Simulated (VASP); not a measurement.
A convergence study with VASP on ZnTe (zinc blende): a few settings are varied, all else stays as given below, so the limit is that of these other settings.

```xyz
2
Lattice="0.0000 3.0500 3.0500 3.0500 0.0000 3.0500 3.0500 3.0500 0.0000" Properties=species:S:1:pos:R:3 pbc="T T T"
Zn     0.0000     0.0000     0.0000
Te     1.5250     1.5250     1.5250
```

These are HSE06 screened hybrid, VASP's PBE PAW potentials (set 64) (plane waves; VASP) values and carry that method's errors. The last row used: 520 eV cut-off, 4×4×4 Γ-centred mesh, Gaussian smearing of 0.050 eV, potentials Zn Te.

Unless said otherwise, spin-orbit coupling is left out, though it shifts the bands of the heavy elements here. Gaps are read on the run's mesh, which can miss a band edge.

```json
[
 {"setting": "ENCUT = 300, PRECFOCK = Fast", "E (eV/atom)": "-3.1895", "pressure (GPa)": "1.22", "gap on the mesh (eV)": "2.183", "electronic steps": "19"},
 {"setting": "ENCUT = 400, PRECFOCK = Fast", "E (eV/atom)": "?", "pressure (GPa)": "1.15", "gap on the mesh (eV)": "2.186", "electronic steps": "19"},
 {"setting": "ENCUT = 520, PRECFOCK = Fast", "E (eV/atom)": "?", "pressure (GPa)": "?", "gap on the mesh (eV)": "2.187", "electronic steps": "19"},
 {"setting": "ENCUT = 300, PRECFOCK = Normal", "E (eV/atom)": "-3.1920", "pressure (GPa)": "1.28", "gap on the mesh (eV)": "2.183", "electronic steps": "19"},
 {"setting": "ENCUT = 400, PRECFOCK = Normal", "E (eV/atom)": "-3.1936", "pressure (GPa)": "1.15", "gap on the mesh (eV)": "2.186", "electronic steps": "19"},
 {"setting": "ENCUT = 520, PRECFOCK = Normal", "E (eV/atom)": "-3.1950", "pressure (GPa)": "1.35", "gap on the mesh (eV)": "2.187", "electronic steps": "19"},
 {"setting": "ENCUT = 300, PRECFOCK = Accurate", "E (eV/atom)": "-3.1920", "pressure (GPa)": "1.28", "gap on the mesh (eV)": "2.183", "electronic steps": "19"},
 {"setting": "ENCUT = 400, PRECFOCK = Accurate", "E (eV/atom)": "-3.1936", "pressure (GPa)": "1.15", "gap on the mesh (eV)": "2.186", "electronic steps": "19"},
 {"setting": "ENCUT = 520, PRECFOCK = Accurate", "E (eV/atom)": "-3.1950", "pressure (GPa)": "1.35", "gap on the mesh (eV)": "2.187", "electronic steps": "19"}
]
```

Q: Some entries are withheld; supply them.

A: 
- ENCUT = 520, PRECFOCK = Fast, E (eV/atom): -3.1949
- ENCUT = 520, PRECFOCK = Fast, pressure (GPa): 1.36
- ENCUT = 400, PRECFOCK = Fast, E (eV/atom): -3.1933

Left out are rungs that failed or repeat a setting and relaxations that didn't move; long series are thinned to 24 rows.

The compound is ZnTe in the zinc blende structure. The cell was not relaxed at this level.
